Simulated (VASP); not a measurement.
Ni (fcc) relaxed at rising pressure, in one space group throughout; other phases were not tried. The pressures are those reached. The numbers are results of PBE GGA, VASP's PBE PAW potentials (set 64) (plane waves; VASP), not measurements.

```
P (GPa)  V (Å³/atom)    k-mesh
-------  -----------  --------
0.00          10.875  18×18×18
4.98          10.620  18×18×18
9.99          10.395  18×18×18
19.84         10.017  18×18×18
29.82          9.702  18×18×18
```

The run at 45.06 GPa used a 19×19×19 mesh, and this change can leave a small step against the rows above.

Fit an equation of state and predict the volume at 45.06 GPa.

Least squares on the third-order Birch-Murnaghan form, P = (3B0/2)(y⁷ − y⁵)[1 + (3/4)(B′ − 4)(y² − 1)] with y = (V0/V)^(1/3), gives V0 = 10.875 Å³/atom, B0 = 198 GPa and B′ = 4.8, and so 9.306 Å³/atom. The run gave 9.298 Å³/atom, -0.1 % from the fit. A difference this small may come from the change of mesh as well as from the fit.

Pressures at which the relaxation failed are left out.

The runs were spin-polarised and started ferromagnetic, with 0.6 μB per atom; other spin orders were not tried.
